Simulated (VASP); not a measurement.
A convergence study with VASP on Eu (space group Im-3m): a few settings are varied, all else stays as given below, so the limit is that of these other settings.

```xyz
1
Lattice="-2.2786 2.2786 2.2786 2.2786 -2.2786 2.2786 2.2786 2.2786 -2.2786" Properties=species:S:1:pos:R:3 pbc="T T T"
Eu     0.0000     0.0000     0.0000
```
Starting moments (μB, in the order of the record's atoms Eu): 7.0.

Method: PBE GGA, VASP's PBE PAW potentials (set 64) (plane waves; VASP 6.6.1). The last row used: 300 eV cut-off, 16×16×16 Γ-centred mesh, first-order Methfessel-Paxton smearing of 0.010 eV, potentials Eu.

| setting | E (eV/atom) | pressure (GPa) | moment (μB) | irreducible k-points |
|---|---|---|---|---|
| SIGMA = 1.0 | -11.2064 | -3.21 | 7.516 | 145 |
| SIGMA = 0.5 | -11.2833 | -3.50 | 7.410 | 145 |
| SIGMA = 0.3 | [?] | [?] | [?] | 145 |
| SIGMA = 0.2 | -11.3509 | -3.70 | 7.454 | 145 |
| SIGMA = 0.1 | -11.3422 | -3.46 | 7.303 | 145 |
| SIGMA = 0.05 | -11.3423 | -3.49 | 7.309 | 145 |
| SIGMA = 0.02 | -11.3423 | -3.51 | 7.306 | 145 |
| SIGMA = 0.01 | -11.3422 | -3.44 | 7.332 | 145 |

Some entries are withheld; supply them.

- SIGMA = 0.3, E (eV/atom): -11.3286
- SIGMA = 0.3, pressure (GPa): -3.60
- SIGMA = 0.3, moment (μB): 7.433

Left out are rungs that failed or repeat a setting and relaxations that didn't move; long series are thinned to 24 rows.

The structure is a typed Eu crystal (space group no. 229). The cell was not relaxed at this level. The spin order is ferromagnetic, as the one-atom cell imposes; europium's real ground state is a spin spiral, which was not tried. The mesh was held at 16×16×16 throughout, so the small, uneven changes in pressure and moment from SIGMA = 0.1 down are scatter, not a trend.
